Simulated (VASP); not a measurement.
Calculation: PBE GGA with D4 dispersion, VASP's PBE PAW potentials (set 64) (plane waves; VASP 6.6.1).

A VASP calculation is set up with these files.

POSCAR:
```
TiS2
1
    1.6866237337    -2.9213183609    -0.0000000000
    1.6866237337     2.9213183609     0.0000000000
   -0.0000000000    -0.0000000000     5.6800028614
Ti S
1 2
Direct
  0.0000000000   1.0000000000   0.0000000000
  0.3333330000   0.6666670000   0.2512270575
  0.6666670000   0.3333330000   0.7487729425
```

### INCAR
```
SYSTEM  =  TiS2
PREC  =  Accurate; ENCUT  =  520; LREAL  =  .False.
LASPH  =  .True.
EDIFF  =  1E-7; NELM  =  100; ALGO  =  Normal
LMAXMIX  =  4
ISMEAR  =  -5
GGA  =  PE; IVDW  =  13
ISIF  =  2
LWAVE  =  .False.; LCHARG  =  .True.; LORBIT  =  11
NEDOS  =  601
LEFG  =  .True.
```

**KPOINTS**
```
Automatic
0
gamma
12 12 6
```

POTCAR, in this order: Ti_sv S (PBE.64 set). Program: vasp_std.

Output

**OSZICAR**
```
       N       E                     dE             d eps       ncg     rms          rms(c)
DAV:   1     0.210103822936E+03    0.21010E+03   -0.12008E+04  3200   0.152E+03
DAV:   2    -0.126970753734E+00   -0.21023E+03   -0.20869E+03  3456   0.387E+02
DAV:   3    -0.229268728960E+02   -0.22800E+02   -0.22659E+02  5008   0.112E+02
DAV:   4    -0.235768674067E+02   -0.64999E+00   -0.64971E+00  4104   0.196E+01
DAV:   5    -0.236005483535E+02   -0.23681E-01   -0.23680E-01  5080   0.331E+00    0.151E+01
DAV:   6    -0.210042879750E+02    0.25963E+01   -0.41040E+01  4424   0.525E+01    0.114E+01
DAV:   7    -0.201882363920E+02    0.81605E+00   -0.21088E+01  4576   0.330E+01    0.595E+00
DAV:   8    -0.199879511594E+02    0.20029E+00   -0.41897E+00  4048   0.163E+01    0.297E+00
DAV:   9    -0.199152213449E+02    0.72730E-01   -0.54336E-01  4160   0.596E+00    0.636E-01
DAV:  10    -0.199149920955E+02    0.22925E-03   -0.19988E-02  3664   0.127E+00    0.367E-01
DAV:  11    -0.199182942112E+02   -0.33021E-02   -0.17995E-02  4920   0.963E-01    0.361E-01
DAV:  12    -0.199153570764E+02    0.29371E-02   -0.13017E-02  4720   0.801E-01    0.659E-02
DAV:  13    -0.199154801150E+02   -0.12304E-03   -0.19326E-04  3592   0.124E-01    0.434E-02
DAV:  14    -0.199153522783E+02    0.12784E-03   -0.16025E-04  5072   0.922E-02    0.101E-02
DAV:  15    -0.199153445859E+02    0.76924E-05   -0.48914E-06  3488   0.170E-02    0.682E-03
DAV:  16    -0.199153384582E+02    0.61277E-05   -0.13135E-06  4616   0.715E-03    0.331E-03
DAV:  17    -0.199153369952E+02    0.14631E-05   -0.11091E-07  2184   0.254E-03    0.250E-03
DAV:  18    -0.199153372527E+02   -0.25751E-06   -0.13661E-08  2168   0.115E-03    0.998E-04
DAV:  19    -0.199153382739E+02   -0.10212E-05   -0.19407E-08  2104   0.944E-04    0.337E-04
DAV:  20    -0.199153390217E+02   -0.74783E-06   -0.12104E-08  1944   0.734E-04    0.426E-05
DAV:  21    -0.199153390352E+02   -0.13472E-07   -0.11860E-09  1784   0.309E-04
   1 F= -.20851956E+02 E0= -.20851956E+02  d E =0.000000E+00
```

File OUTCAR:
```
------------------------ aborting loop because EDIFF is reached ----------------------------------------
  Edisp (eV):   -0.93662
  FORCE on cell =-STRESS in cart. coord.  units (eV):
  Direction    XX          YY          ZZ          XY          YZ          ZX
  --------------------------------------------------------------------------------------
  Total       0.06347     0.06347    -0.14356    -0.00000     0.00000     0.00000
  in kB       1.81687     1.81687    -4.10931    -0.00000     0.00000     0.00000
  external pressure =       -0.16 kB  Pullay stress =        0.00 kB
  volume of cell :       55.97
      direct lattice vectors                 reciprocal lattice vectors
     1.686623734 -2.921318361  0.000000000     0.296450234 -0.171155601  0.000000000
     1.686623734  2.921318361  0.000000000     0.296450234  0.171155601  0.000000000
     0.000000000  0.000000000  5.680002861     0.000000000  0.000000000  0.176056249
  FREE ENERGIE OF THE ION-ELECTRON SYSTEM (eV)
  ---------------------------------------------------
  free  energy   TOTEN  =       -20.8519558651 eV

  energy  without entropy=      -20.8519558651  energy(sigma->0) =      -20.85195587

 total charge

# of ion       s       p       d       tot
------------------------------------------
    1        2.191   6.199   1.816  10.206
    2        1.357   2.379   0.000   3.736
    3        1.357   2.379   0.000   3.736
--------------------------------------------------
tot          4.905  10.957   1.816  17.677

 Electric field gradients after diagonalization (V/A^2)
 (convention: |V_zz| > |V_xx| > |V_yy|)
----------------------------------------------------------------------
 ion       V_xx      V_yy      V_zz     asymmetry (V_yy - V_xx)/ V_zz
----------------------------------------------------------------------
   1      10.511    10.507   -21.019       0.000
   2       5.101     5.101   -10.202       0.000
   3       5.101     5.101   -10.202       0.000
```
(Selected blocks of OUTCAR.)

For a metal the tetrahedron method with Blöchl corrections gives inexact stress and forces.

The compound is TiS2 in the 1T layered structure. It was relaxed first.
